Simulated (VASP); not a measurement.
The run uses PBEsol GGA with VASP's PBE PAW potentials (set 64) (plane waves; VASP 6.6.1).

The input files of a VASP run:

**INCAR**
```
SYSTEM = GaSe
PREC = Accurate
ENCUT = 300
EDIFF = 1E-6
NELM = 100
ALGO = Normal
LREAL = .FALSE.
LASPH = .TRUE.
ISMEAR = 0
SIGMA = 0.01
GGA = PS
LMAXMIX = 4
LWAVE = .FALSE.
LCHARG = .FALSE.
ISIF = 2
```

File POSCAR:
```
GaSe
1
    1.8472720000     1.0665230000     8.5210310000
   -1.8472720000     1.0665230000     8.5210310000
    0.0000000000    -2.1330470000     8.5210310000
Ga Se
2 2
Direct
  0.9531900000   0.9531900000   0.9531900000
  0.0464630000   0.0464630000   0.0464630000
  0.2423330000   0.2423330000   0.2423330000
  0.4240270000   0.4240270000   0.4240270000
```

**KPOINTS_OPT**
```
k-points along high-symmetry lines
8
Line-mode
Reciprocal
  0.000000   0.000000   0.000000 ! GAMMA
 -0.500000  -0.500000  -0.500000 ! T

 -0.500000  -0.500000  -0.500000 ! T
 -0.500000  -0.177111  -0.822890 ! H_2

 -0.177111   0.177111  -0.500000 ! H_0
  0.000000   0.000000  -0.500000 ! L

  0.000000   0.000000  -0.500000 ! L
  0.000000   0.000000   0.000000 ! GAMMA

  0.000000   0.000000   0.000000 ! GAMMA
  0.000000   0.338555  -0.338555 ! S_0

 -0.338555   0.000000  -0.661445 ! S_2
 -0.500000   0.000000  -0.500000 ! F

 -0.500000   0.000000  -0.500000 ! F
  0.000000   0.000000   0.000000 ! GAMMA
```

KPOINTS:
```
Automatic
0
Gamma
6 6 6
0 0 0
```

POTCAR, in this order: Ga_d Se (PBE.64 set). Program: vasp_std.

**Question.** What will the output report for the number of irreducible k-points (NKPTS), largest plane-wave count, number of space-group operations, FFT grid (NGX, NGY, NGZ)?

**Answer.** 
```yaml
number of irreducible k-points (NKPTS): 32
largest_plane_wave_count: 1204
number_of_space_group_operations: 6
FFT grid (NGX, NGY, NGZ): 50 × 50 × 50
```

The structure is a scaled version of a computed database's GaSe entry, so its bond lengths aren't equilibrium ones; how it stands against other phases isn't given here. The cell was not relaxed at this level.
